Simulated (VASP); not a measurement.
Level of theory: revTPSS meta-GGA, VASP's PBE PAW potentials (set 64) (plane waves; VASP 6.6.1).

A VASP calculation is set up with these files.

**INCAR**
```
! general
SYSTEM  = Pd
PREC    = Accurate
ENCUT   = 520   ! plane-wave cut-off (eV)
LREAL   = .FALSE.
LASPH   = .TRUE.   ! aspherical one-centre terms

! electronic loop
EDIFF   = 1E-7   ! SCF stop (eV)
NELM    = 100   ! most electronic steps
ALGO    = Normal   ! blocked Davidson
LMAXMIX = 4   ! l cut-off of mixed one-centre charges
LMIXTAU = .TRUE.

! smearing
ISMEAR  = 1   ! Methfessel-Paxton
SIGMA   = 0.1

! functional
METAGGA = RTPSS

! ions
ISIF    = 2   ! forces and stress, cell fixed

! output
LWAVE   = .FALSE.
LCHARG  = .FALSE.
```

**KPOINTS**
```
Automatic
0
G
16 16 16
0 0 0
```

**POSCAR**
```
Pd
1
    0.0000000000     1.9778371431     1.9778371431
    1.9778371431     0.0000000000     1.9778371431
    1.9778371431     1.9778371431     0.0000000000
Pd
1
Direct
  0.0000000000   0.0000000000   0.0000000000
```

POTCAR, in this order: Pd (PBE.64 set). Program: vasp_std.

The resulting files:

**OSZICAR**
```
       N       E                     dE             d eps       ncg     rms          rms(c)
DAV:   1     0.693908546002E+02    0.69391E+02   -0.59045E+03  2739   0.123E+03
DAV:   2     0.136113890606E+02   -0.55779E+02   -0.53949E+02  3074   0.263E+02
DAV:   3     0.124672304776E+02   -0.11442E+01   -0.11258E+01  4109   0.454E+01
DAV:   4     0.124536017871E+02   -0.13629E-01   -0.13570E-01  3882   0.414E+00
DAV:   5     0.124534674620E+02   -0.13433E-03   -0.13431E-03  4268   0.431E-01    0.769E+00
DAV:   6     0.969980037890E+01   -0.27537E+01   -0.85914E+00  2626   0.440E+01    0.352E+00
DAV:   7     0.108314865310E+02    0.11317E+01   -0.38036E+00  2722   0.230E+01    0.386E+00
DAV:   8     0.993608382146E+01   -0.89540E+00   -0.69714E-01  2651   0.130E+01    0.224E+00
DAV:   9     0.989237037762E+01   -0.43713E-01   -0.30412E-01  2886   0.509E+00    0.106E+00
DAV:  10     0.965225886212E+01   -0.24011E+00   -0.35423E-01  2655   0.574E+00    0.805E-01
DAV:  11     0.966104381365E+01    0.87850E-02   -0.43963E-02  2691   0.190E+00    0.216E-01
DAV:  12     0.966069583033E+01   -0.34798E-03   -0.62544E-03  2783   0.771E-01    0.677E-02
DAV:  13     0.966056646200E+01   -0.12937E-03   -0.14370E-04  2709   0.137E-01    0.491E-02
DAV:  14     0.966044408210E+01   -0.12238E-03   -0.12610E-03  2697   0.356E-01    0.595E-02
DAV:  15     0.966049212451E+01    0.48042E-04   -0.14795E-04  2799   0.126E-01    0.295E-02
DAV:  16     0.966050653694E+01    0.14412E-04   -0.49535E-05  2820   0.607E-02    0.859E-03
DAV:  17     0.966050699345E+01    0.45650E-06   -0.16534E-06  2960   0.134E-02    0.457E-03
DAV:  18     0.966050726328E+01    0.26983E-06   -0.51357E-07  2022   0.616E-03    0.250E-03
DAV:  19     0.966050731115E+01    0.47873E-07   -0.15339E-07  1374   0.367E-03
   1 F= 0.96605073E+01 E0= 0.96606144E+01  d E =-.321150E-03
```

OUTCAR:
```
------------------------ aborting loop because EDIFF is reached ----------------------------------------
  FORCE on cell =-STRESS in cart. coord.  units (eV):
  Direction    XX          YY          ZZ          XY          YZ          ZX
  --------------------------------------------------------------------------------------
  Total       -0.9952162     -0.9952162     -0.9952162      0.0000000      0.0000000      0.0000000
  in kB     -103.0448846   -103.0448846   -103.0448846      0.0000000      0.0000000      0.0000000
  external PRESSURE =    -103.0448846 kB  Pullay stress =       0.0000000 kB
  volume of cell :       15.47
      direct lattice vectors                 reciprocal lattice vectors
     0.000000000  1.977837143  1.977837143    -0.252801401  0.252801401  0.252801401
     1.977837143  0.000000000  1.977837143     0.252801401 -0.252801401  0.252801401
     1.977837143  1.977837143  0.000000000     0.252801401  0.252801401 -0.252801401
 POSITION                                       TOTAL-FORCE (eV/Angst)
 -----------------------------------------------------------------------------------
      0.00000      0.00000      0.00000         0.000000      0.000000      0.000000
 -----------------------------------------------------------------------------------
    total drift:                               -0.000000     -0.000000      0.000000
  FREE ENERGIE OF THE ION-ELECTRON SYSTEM (eV)
  ---------------------------------------------------
  free  energy   TOTEN  =         9.6605073112 eV

  energy  without entropy=        9.6608284610  energy(sigma->0) =        9.66061436
```
(Selected blocks of OUTCAR.)

The compound is Pd in the fcc structure. This cell is one point of a volume scan, at 1.06 of the reference volume.
